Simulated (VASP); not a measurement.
Write the native input for VASP 6.6.1 that does the following.

```
Task                   : single point
Functional             : PBE
Potentials or basis    : VASP PAW PBE potentials, release 64 (P, Pb_d)
Cutoff                 : 520 eV
k mesh                 : 7 × 7 × 5
Occupations            : fermi-dirac, width 0.05 eV
Spin                   : no spin polarisation
Further INCAR settings : ALGO = Normal; EDIFF = 1e-07; NBANDS = 24
```

The structure of PPb2 lies in POSCAR:

```
PPb2
1.0
    4.6265748400      0.0000000000      0.0000000000
   -2.3132874200      4.0067313400      0.0000000000
    0.0000000000      0.0000000000      5.2874868900
P Pb
1 2
Direct
    0.0000000000      0.0000000000      0.9967861200
    0.6666666700      0.3333333300      0.4876069400
    0.3333333300      0.6666666700      0.4876069400
```

The cell was built by a generator and needn't be a form met in nature.

The input as run:

INCAR

```
ALGO = Normal ; EDIFF = 1E-7
ENCUT = 520 ; GGA = PE
ISIF = 2 ; ISMEAR = -1
LASPH = True ; LCHARG = False
LREAL = False ; LWAVE = False
NBANDS = 24 ; NELM = 100
PREC = Accurate ; SIGMA = 0.05
```

KPOINTS

```
k-points
0
Gamma
  7 7 5
```

Potentials or basis: VASP PAW PBE potentials, release 64 (P, Pb_d).

The run is started by

```bash
$ cat potpaw_PBE.64/P/POTCAR potpaw_PBE.64/Pb_d/POTCAR > POTCAR
$ mpirun -np 1 vasp_std > vasp.out
```

Results of the run:

```yaml
Pressure: 6.3 GPa
Largest_force: 0.131 eV/Å
Band_gap_on_the_k_mesh: none (metal or under the smearing width)
```

Wall time 27 s on 1 thread of Intel(R) Xeon(R) 6975P-C (Granite Rapids), on a shared host, peak memory 0.23 GiB.
